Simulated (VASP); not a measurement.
VASP runs on FePt (L1_0) share one base input (PBE GGA, plane waves, VASP's PBE PAW potentials (set 64)) and change the settings named in each case.

### INCAR
```
# general
SYSTEM   =  FePt
PREC     =  Accurate
ENCUT    =  400   # plane-wave cut-off (eV)
LREAL    =  .False.   # projection in real space or not
LASPH    =  .True.

# electronic loop
EDIFF    =  1E-6
NELM     =  100
ALGO     =  Normal   # blocked Davidson
LMAXMIX  =  6   # l cut-off of mixed one-centre charges

# smearing
ISMEAR   =  1   # Methfessel-Paxton
SIGMA    =  0.1

# functional
GGA      =  PE   # PBE

# spin
ISPIN    =  2
MAGMOM   =  3.0 0.0

# ions
ISIF     =  2   # forces and stress, cell fixed

# output
LWAVE    =  .False.
LCHARG   =  .False.
LORBIT   =  10
```

**KPOINTS**
```
Automatic mesh
0
G
 12 12 9
0 0 0
```

**POSCAR**
```
FePt
1
    2.6556720000     0.0000000000     0.0000000000
    0.0000000000     2.7381800000     0.0000000000
    0.0000000000     0.0000000000     3.6336920000
Fe Pt
1 1
Direct
  0.0000000000   0.0000000000   0.0000000000
  0.5148810000   0.5000000000   0.5000000000
```

POTCAR, in this order: Fe Pt (PBE.64 set). Program: vasp_std.

| change | E(σ→0) (eV/atom) | pressure (GPa) | largest force (eV/Å) | moment (μB) | −TS (eV) |
|---|---|---|---|---|---|
| base run | -7.3585 | 13.79 | 0.208 | 3.23 | 0.0000 |
| LDAU = .TRUE., LDAUJ = 0 0, LDAUL = 2 -1, LDAUTYPE = 2, LDAUU = 1.0 0 | -6.9973 | 16.10 | 0.217 | 3.37 | -0.0002 |
| LDAU = .TRUE., LDAUJ = 0 0, LDAUL = 2 -1, LDAUTYPE = 2, LDAUU = 2.0 0 | -6.6644 | 18.51 | 0.221 | 3.49 | -0.0002 |
| LDAU = .TRUE., LDAUJ = 0 0, LDAUL = 2 -1, LDAUTYPE = 2, LDAUU = 3.0 0 | -6.3595 | [?] | [?] | [?] | 0.0000 |
| LDAU = .TRUE., LDAUJ = 0 0, LDAUL = 2 -1, LDAUTYPE = 2, LDAUU = 4.0 0 | -6.0894 | [?] | [?] | 3.59 | -0.0004 |
| LDAU = .TRUE., LDAUJ = 0 0, LDAUL = 2 -1, LDAUTYPE = 2, LDAUU = 5.0 0, LMAXMIX = 2 | -5.8886 | 29.16 | 0.243 | 3.59 | 0.0001 |

**Question.** Complete the blanks.

**Answer.** 
- LDAU = .TRUE., LDAUJ = 0 0, LDAUL = 2 -1, LDAUTYPE = 2, LDAUU = 3.0 0, pressure (GPa): 20.49
- LDAU = .TRUE., LDAUJ = 0 0, LDAUL = 2 -1, LDAUTYPE = 2, LDAUU = 3.0 0, largest force (eV/Å): 0.228
- LDAU = .TRUE., LDAUJ = 0 0, LDAUL = 2 -1, LDAUTYPE = 2, LDAUU = 3.0 0, moment (μB): 3.55
- LDAU = .TRUE., LDAUJ = 0 0, LDAUL = 2 -1, LDAUTYPE = 2, LDAUU = 4.0 0, pressure (GPa): 24.45
- LDAU = .TRUE., LDAUJ = 0 0, LDAUL = 2 -1, LDAUTYPE = 2, LDAUU = 4.0 0, largest force (eV/Å): 0.239

Energies of different potentials or functionals have different zeros. Unless said otherwise, spin-orbit coupling is left out, though it shifts the bands of the heavy elements here.

Left out are runs that ran out of time, are held back, or changed the cell or the kind of run, fixed moments of cells without a moment, rows past the twelfth, gaps on odd meshes, pressures of charged cells and columns that move by less than the noise.

The compound is FePt in the L1_0 structure. The cell was not relaxed at this level, it is distorted from the ideal structure. The spin order is the one that the start imposed; others were not tried in this run.
